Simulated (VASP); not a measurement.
# Mo2Pb (Pn-3m) in VASP: notebook

One crystal, Mo2Pb, is run at these levels: PBE; tasks: single point.

All numbers are computed with VASP 6.6.1; they aren't measurements. Logs are shortened: lines on timing, memory, paths and dates and some standing lists are left out, and cuts for length are marked.

### 1 The crystal as given

It takes space group Pn-3m (No. 224, cubic). The conventional cell has a = 5.146 Å, b = 5.146 Å, c = 5.146 Å, α = 90.00°, β = 90.00°, γ = 90.00°. Mo (site symmetry -3m) is surrounded by 2 Pb at 2.23 Å. Around Pb (site symmetry -43m) lie 4 Mo at 2.23 Å.

The cell was built by a generator and needn't be a form met in nature.

### 2 Single point, PBE (cuprite type (Pn-3m, No. 224); cell x1)

INCAR reads:

```
PREC = Accurate
ENCUT = 520
EDIFF = 1E-7
ISMEAR = 0
SIGMA = 0.1
LREAL = False
LASPH = True
NELM = 100
ALGO = Fast
ISIF = 2
LWAVE = False
LCHARG = False
GGA = PE
NBANDS = 51
```

KPOINTS reads:

```
Automatic mesh
0
Gamma
  4 4 4
```

POSCAR reads:

```
Mo2Pb
1.0
    5.8854159111      0.0000000000      0.0000000000
    0.0000000000      5.8854159111      0.0000000000
    0.0000000000      0.0000000000      5.8854159111
Mo Pb
4 2
Direct
    0.2500000000      0.2500000000      0.2500000000
    0.2500000000      0.7500000000      0.7500000000
    0.7500000000      0.7500000000      0.2500000000
    0.7500000000      0.2500000000      0.7500000000
    0.0000000000      0.0000000000      0.0000000000
    0.5000000000      0.5000000000      0.5000000000
```

Potentials or basis: VASP PAW PBE potentials, release 64 (Mo_sv, Pb_d).

The run is started by

```sh
cat potpaw_PBE.64/Mo_sv/POTCAR potpaw_PBE.64/Pb_d/POTCAR > POTCAR
mpirun -np 1 vasp_std > vasp.out
```

OUTCAR:

```text
PREC = Accurate
   ENCUT = 520
   EDIFF = 1E-7
   ISMEAR = 0
   LREAL = False
   LASPH = True
   NELM = 100
   ISIF = 2
   GGA = PE

 ion  position               nearest neighbor table
   1  0.250  0.250  0.250-   5 2.55   6 2.55
   2  0.250  0.750  0.750-   5 2.55   6 2.55
   3  0.750  0.750  0.250-   5 2.55   6 2.55
   4  0.750  0.250  0.750-   5 2.55   6 2.55
   5  0.000  0.000  0.000-   1 2.55   2 2.55   3 2.55   4 2.55
   6  0.500  0.500  0.500-   1 2.55   2 2.55   3 2.55   4 2.55

  LATTYP: Found a simple cubic cell.
 ALAT       =     5.8854159111

  Lattice vectors:

 A1 = (   5.8854159111,   0.0000000000,   0.0000000000)
 A2 = (   0.0000000000,   5.8854159111,   0.0000000000)
 A3 = (   0.0000000000,   0.0000000000,   5.8854159111)

Analysis of symmetry for initial positions (statically):
=====================================================================
 Subroutine PRICEL returns:
 Original cell was already a primitive cell.

 Routine SETGRP: Setting up the symmetry group for a
 simple cubic supercell.

 Subroutine GETGRP returns: Found 48 space group operations
 (whereof 24 operations were pure point group operations)
 out of a pool of 48 trial point group operations.

The static configuration has the point symmetry T_d .
 The point group associated with its full space group is O_h .

Analysis of symmetry for dynamics (positions and initial velocities):
=====================================================================
 Subroutine PRICEL returns:
 Original cell was already a primitive cell.

 Routine SETGRP: Setting up the symmetry group for a
 simple cubic supercell.

 Subroutine GETGRP returns: Found 48 space group operations
 (whereof 24 operations were pure point group operations)
 out of a pool of 48 trial point group operations.

The dynamic configuration has the point symmetry T_d .
 The point group associated with its full space group is O_h .

 Subroutine INISYM returns: Found 48 space group operations
 (whereof 24 operations are pure point group operations),
 and found     1 'primitive' translations

----------------------------------------------------------------------------------------

                                     Primitive cell

  volume of cell :     203.8597

  direct lattice vectors                    reciprocal lattice vectors
     5.885415911  0.000000000  0.000000000     0.169911526  0.000000000  0.000000000
[... 83 lines left out ...]
   IBRION =     -1    ionic relax: 0-MD 1-quasi-New 2-CG
   NFREE  =      0    steps in history (QN), initial steepest desc. (CG)
   ISIF   =      2    stress and relaxation
   ISYM   =      2    0-nonsym 1-usesym 2-fastsym
   POTIM  = 0.5000    time-step for ionic-motion
   TEBEG  =    0.0;   TEEND  =   0.0 temperature during run
   PSTRESS=    0.0 pullay stress
   NELECT =      84.0000    total number of electrons
   NUPDOWN=      -1.0000    fix difference up-down
   EMIN   =  10.00;   EMAX   =-10.00  energy-range for DOS
   EFERMI =   0.00;   METHOD = LEGACY
   ISMEAR =     0;   SIGMA  =   0.10  broadening in eV -4-tet -1-fermi 0-gaus
   EFERMI_NEDOS =   21; number of points for ismear=-14 and -15
   IALGO  =     68    algorithm
   IMIX   =      4    mixing-type and parameters
     AMIX     =   0.40;   BMIX     =  1.00
     AMIX_MAG =   1.60;   BMIX_MAG =  1.00
  volume/ion in A,a.u.               =      33.98       229.29
  Fermi-wavevector in a.u.,A,eV,Ry     =   1.218215  2.302093 20.191711  1.484049
  Thomas-Fermi vector in A             =   2.353509
   LORBIT       =      0    0 simple, 1 ext, 2 COOP (PROOUT), +10 PAW based schemes
   GGA     = PE    functional components
   LHFCALC =     F    Hartree Fock is set to
   AEXX    =    0.0000 exact exchange contribution
   IVDW    =     0    specifies the selected vdW correction
   LEPSILON=     F    determine dielectric tensor
   LRPA    =     F    only Hartree local field effects (RPA)
 non-spin polarized calculation
 RMM-DIIS sequential band-by-band and
 Gauss-broadening in eV      SIGMA  =   0.10
  energy-cutoff  :      520.00
  volume of cell :      203.86
 maximum number of plane-waves:      5520
 NGX is ok and might be reduce to    48
   NGX = 21   NGY = 21   NGZ = 21

 number of electron      83.9999976 magnetization

 Free energy of the ion-electron system (eV)
  ---------------------------------------------------
  ext. energy  EPLUGINS =         0.00000000
  ---------------------------------------------------
  free energy    TOTEN  =       -27.77306979 eV

  energy without entropy =      -27.65432699  energy(sigma->0) =      -27.71369839

 E-fermi :   4.0095     XC(G=0):  -9.2115

 val. band max:        3.9885337931   @ k =   0.2500   0.2500   0.0000
 cond. band min:       4.0103007791   @ k =   0.2500   0.0000   0.0000
 fundamental gap:      0.0217669860
 Fermi energy:         4.0094797069

 k-point     1 :       0.0000    0.0000    0.0000
  band No.  band energies     occupation
      1     -56.8790      2.00000
      2     -56.8775      2.00000
      3     -56.8775      2.00000
      4     -56.8775      2.00000
      5     -31.0643      2.00000
      6     -31.0427      2.00000
[... 529 lines left out ...]
     50       5.4489      0.00000
     51       5.5120      0.00000

------------------------ aborting loop because EDIFF is reached ----------------------------------------

  FORCE on cell =-STRESS in cart. coord.  units (eV):
  Direction    XX          YY          ZZ          XY          YZ          ZX
  --------------------------------------------------------------------------------------
  -------------------------------------------------------------------------------------
  Total        0.0501431      0.0501431      0.0501431     -0.0000000     -0.0000000     -0.0000000
  in kB        0.3940855      0.3940855      0.3940855     -0.0000000     -0.0000000     -0.0000000
  external PRESSURE =       0.3940855 kB  Pullay stress =       0.0000000 kB

 VOLUME and BASIS-vectors are now :
 -----------------------------------------------------------------------------
  energy-cutoff  :      520.00
  volume of cell :      203.86
      direct lattice vectors                 reciprocal lattice vectors
     5.885415911  0.000000000  0.000000000     0.169911526  0.000000000  0.000000000
     0.000000000  5.885415911  0.000000000     0.000000000  0.169911526  0.000000000
     0.000000000  0.000000000  5.885415911     0.000000000  0.000000000  0.169911526

 POSITION                                       TOTAL-FORCE (eV/Angst)
 -----------------------------------------------------------------------------------
      1.47135      1.47135      1.47135         0.000000      0.000000      0.000000
      1.47135      4.41406      4.41406        -0.000000      0.000000      0.000000
      4.41406      4.41406      1.47135        -0.000000      0.000000      0.000000
      4.41406      1.47135      4.41406        -0.000000     -0.000000     -0.000000
      0.00000      0.00000      0.00000         0.000000     -0.000000     -0.000000
      2.94271      2.94271      2.94271        -0.000000      0.000000     -0.000000
 -----------------------------------------------------------------------------------
    total drift:                               -0.000000     -0.000000      0.000000

  FREE ENERGIE OF THE ION-ELECTRON SYSTEM (eV)
  ---------------------------------------------------
  free  energy   TOTEN  =       -27.7730697940 eV

  energy  without entropy=      -27.6543269931  energy(sigma->0) =      -27.71369839
```

stdout:

```text
POSCAR found type information on POSCAR MoPb
 POSCAR found :  2 types and       6 ions
 scaLAPACK will be used
 LDA part: xc-table for (Slater+PW92), standard interpolation
 POSCAR, INCAR and KPOINTS ok, starting setup
 FFT: planning ... GRIDC
 FFT: planning ... GRID_SOFT
 FFT: planning ... GRID
 WAVECAR not read
 entering main loop
```

It took 5.5 min on 1 thread of Intel Xeon Platinum 8259CL at 2.50GHz (Skylake/Cascade Lake), shared host; peak memory 0.36 GiB.

What came out:

```
Free energy            : -27.7731 eV
Pressure               : 0.0 GPa
Band gap on the k mesh : none (metal or under the smearing width)
```

Levels at points of the mesh, in eV from the Fermi level:
```tsv
k point	band 38	band 39	band 40	band 41	band 42	band 43	band 44	band 45	band 46	band 47
(0.00, 0.00, 0.00)	0.18	0.18	0.20	0.20	0.20	0.33	0.33	0.33	0.74	0.74
(0.50, 0.00, 0.00)	-0.47	-0.19	-0.19	0.03	0.03	0.04	0.04	0.26	0.26	0.55
(0.50, 0.50, 0.00)	-0.71	-0.17	-0.17	-0.12	-0.12	-0.11	-0.11	0.30	0.30	0.53
(0.50, 0.50, 0.50)	-0.39	-0.39	-0.24	-0.24	-0.24	0.29	0.29	0.30	0.38	0.38
```

### 3 Single point, PBE

INCAR reads:

```
SYSTEM = Mo2Pb
PREC     = Accurate       ! precision mode
ENCUT    = 520            ! plane-wave cutoff, eV
EDIFF    = 1E-6           ! SCF threshold, eV
ISMEAR   = 0              ! smearing method
SIGMA    = 0.1            ! smearing width, eV
LREAL    = .False.        ! projectors in reciprocal space
LASPH    = .True.         ! aspherical terms in the spheres
NELM     = 100            ! most SCF steps
ALGO     = Normal         ! electronic algorithm
ISIF     = 2              ! what is computed and relaxed
LWAVE    = .False.        ! write WAVECAR
LCHARG   = .False.        ! write CHGCAR
GGA      = PE             ! functional
NBANDS   = 51             ! bands
```

KPOINTS reads:

```
regular mesh
0
Gamma
  4 4 4
  0 0 0
```

Changes to POSCAR since step 2:

```diff
@@ -2,5 +2,5 @@
 1.0
-    5.8854159111      0.0000000000      0.0000000000
-    0.0000000000      5.8854159111      0.0000000000
-    0.0000000000      0.0000000000      5.8854159111
+    5.1455470698      0.0000000000      0.0000000000
+    0.0000000000      5.1455470698      0.0000000000
+    0.0000000000      0.0000000000      5.1455470698
 Mo Pb
```

Potentials or basis: VASP PAW PBE potentials, release 64 (Mo_sv, Pb_d).

The run is started by

```sh
cat potpaw_PBE.64/Mo_sv/POTCAR potpaw_PBE.64/Pb_d/POTCAR > POTCAR
mpirun -np 1 vasp_std > vasp.out
```

OUTCAR:

```text
SYSTEM = Mo2Pb
   PREC = Accurate
   ENCUT = 520
   EDIFF = 1E-6
   ISMEAR = 0
   LREAL = .False.
   LASPH = .True.
   NELM = 100
   ISIF = 2
   GGA = PE

 ion  position               nearest neighbor table
   1  0.250  0.250  0.250-   5 2.23   6 2.23
   2  0.250  0.750  0.750-   5 2.23   6 2.23
   3  0.750  0.750  0.250-   5 2.23   6 2.23
   4  0.750  0.250  0.750-   5 2.23   6 2.23
   5  0.000  0.000  0.000-   1 2.23   2 2.23   3 2.23   4 2.23
   6  0.500  0.500  0.500-   1 2.23   2 2.23   3 2.23   4 2.23

  LATTYP: Found a simple cubic cell.
 ALAT       =     5.1455470698

  Lattice vectors:

 A1 = (   5.1455470698,   0.0000000000,   0.0000000000)
 A2 = (   0.0000000000,   5.1455470698,   0.0000000000)
 A3 = (   0.0000000000,   0.0000000000,   5.1455470698)

Analysis of symmetry for initial positions (statically):
=====================================================================
 Subroutine PRICEL returns:
 Original cell was already a primitive cell.

 Routine SETGRP: Setting up the symmetry group for a
 simple cubic supercell.

 Subroutine GETGRP returns: Found 48 space group operations
 (whereof 24 operations were pure point group operations)
 out of a pool of 48 trial point group operations.

The static configuration has the point symmetry T_d .
 The point group associated with its full space group is O_h .

Analysis of symmetry for dynamics (positions and initial velocities):
=====================================================================
 Subroutine PRICEL returns:
 Original cell was already a primitive cell.

 Routine SETGRP: Setting up the symmetry group for a
 simple cubic supercell.

 Subroutine GETGRP returns: Found 48 space group operations
 (whereof 24 operations were pure point group operations)
 out of a pool of 48 trial point group operations.

The dynamic configuration has the point symmetry T_d .
 The point group associated with its full space group is O_h .
[... 114 lines left out ...]
  Fermi-wavevector in a.u.,A,eV,Ry     =   1.393380  2.633107 26.415834  1.941509
  Thomas-Fermi vector in A             =   2.517032
   LORBIT       =      0    0 simple, 1 ext, 2 COOP (PROOUT), +10 PAW based schemes
   GGA     = PE    functional components
   LHFCALC =     F    Hartree Fock is set to
   AEXX    =    0.0000 exact exchange contribution
   IVDW    =     0    specifies the selected vdW correction
   LEPSILON=     F    determine dielectric tensor
   LRPA    =     F    only Hartree local field effects (RPA)
 non-spin polarized calculation
 Gauss-broadening in eV      SIGMA  =   0.10
  energy-cutoff  :      520.00
  volume of cell :      136.24
 maximum number of plane-waves:      3743
 NGX is ok and might be reduce to    40
   NGX = 19   NGY = 19   NGZ = 19

 number of electron      83.9999977 magnetization

 Free energy of the ion-electron system (eV)
  ---------------------------------------------------
  ext. energy  EPLUGINS =         0.00000000
  ---------------------------------------------------
  free energy    TOTEN  =       -19.85824797 eV

  energy without entropy =      -19.77382253  energy(sigma->0) =      -19.81603525

 E-fermi :   8.0148     XC(G=0): -11.1256

 val. band max:        8.0025950904   @ k =   0.5000   0.5000   0.0000
 cond. band min:       8.0152370875   @ k =   0.5000   0.2500   0.0000
 fundamental gap:      0.0126419972
 Fermi energy:         8.0147729992

 k-point     1 :       0.0000    0.0000    0.0000
  band No.  band energies     occupation
      1     -52.7489      2.00000
      2     -52.7340      2.00000
      3     -52.7340      2.00000
      4     -52.7340      2.00000
      5     -27.6460      2.00000
      6     -27.5404      2.00000
[... 529 lines left out ...]
     50       9.3596      0.00000
     51      10.5597      0.00000

------------------------ aborting loop because EDIFF is reached ----------------------------------------

  FORCE on cell =-STRESS in cart. coord.  units (eV):
  Direction    XX          YY          ZZ          XY          YZ          ZX
  --------------------------------------------------------------------------------------
  -------------------------------------------------------------------------------------
  Total       46.0393585     46.0393585     46.0393585     -0.0000000     -0.0000000      0.0000000
  in kB      541.4335711    541.4335711    541.4335711     -0.0000000     -0.0000000      0.0000000
  external PRESSURE =     541.4335711 kB  Pullay stress =       0.0000000 kB

 VOLUME and BASIS-vectors are now :
 -----------------------------------------------------------------------------
  energy-cutoff  :      520.00
  volume of cell :      136.24
      direct lattice vectors                 reciprocal lattice vectors
     5.145547070  0.000000000  0.000000000     0.194342795  0.000000000  0.000000000
     0.000000000  5.145547070  0.000000000     0.000000000  0.194342795  0.000000000
     0.000000000  0.000000000  5.145547070     0.000000000  0.000000000  0.194342795

 POSITION                                       TOTAL-FORCE (eV/Angst)
 -----------------------------------------------------------------------------------
      1.28639      1.28639      1.28639        -0.000000      0.000000     -0.000000
      1.28639      3.85916      3.85916        -0.000000     -0.000000      0.000000
      3.85916      3.85916      1.28639        -0.000000      0.000000     -0.000000
      3.85916      1.28639      3.85916         0.000000     -0.000000      0.000000
      0.00000      0.00000      0.00000         0.000000      0.000000      0.000000
      2.57277      2.57277      2.57277         0.000000     -0.000000     -0.000000
 -----------------------------------------------------------------------------------
    total drift:                                0.000000     -0.000000     -0.000000

  FREE ENERGIE OF THE ION-ELECTRON SYSTEM (eV)
  ---------------------------------------------------
  free  energy   TOTEN  =       -19.8582479715 eV

  energy  without entropy=      -19.7738225278  energy(sigma->0) =      -19.81603525
```

OSZICAR:

```text
N       E                     dE             d eps       ncg     rms          rms(c)
DAV:   1     0.134649432265E+04    0.13465E+04   -0.45885E+04  1044   0.191E+03
DAV:   2     0.100720248420E+03   -0.12458E+04   -0.12159E+04  1080   0.598E+02
DAV:   3    -0.134989587904E+02   -0.11422E+03   -0.10804E+03  1184   0.203E+02
DAV:   4    -0.214502170566E+02   -0.79513E+01   -0.74182E+01  1480   0.473E+01
DAV:   5    -0.217706418802E+02   -0.32042E+00   -0.31274E+00  1392   0.839E+00    0.314E+01
DAV:   6    -0.200640740484E+02    0.17066E+01   -0.60463E+00  1477   0.116E+01    0.140E+01
DAV:   7    -0.198784318215E+02    0.18564E+00   -0.49888E-01  1536   0.589E+00    0.497E+00
DAV:   8    -0.198605436577E+02    0.17888E-01   -0.43197E-02  1599   0.146E+00    0.700E-01
DAV:   9    -0.198582604755E+02    0.22832E-02   -0.59767E-03  1288   0.657E-01    0.106E-01
DAV:  10    -0.198582475416E+02    0.12934E-04   -0.45200E-04  1524   0.176E-01    0.364E-02
DAV:  11    -0.198582462006E+02    0.13410E-05   -0.23319E-05  1272   0.306E-02    0.136E-02
DAV:  12    -0.198582483498E+02   -0.21492E-05   -0.13258E-06   751   0.826E-03    0.438E-03
DAV:  13    -0.198582479715E+02    0.37834E-06   -0.34701E-07   672   0.511E-03
   1 F= -.19858248E+02 E0= -.19816035E+02  d E =-.844254E-01
```

It took 75 s on 1 thread of Intel Xeon Platinum 8259CL at 2.50GHz (Skylake/Cascade Lake), shared host; peak memory 0.26 GiB.

What came out:

```
Free energy            : -19.8582 eV
Pressure               : 54.1 GPa
Band gap on the k mesh : none (metal or under the smearing width)
```

Caveat: the pressure on the cell as given is tens of GPa.
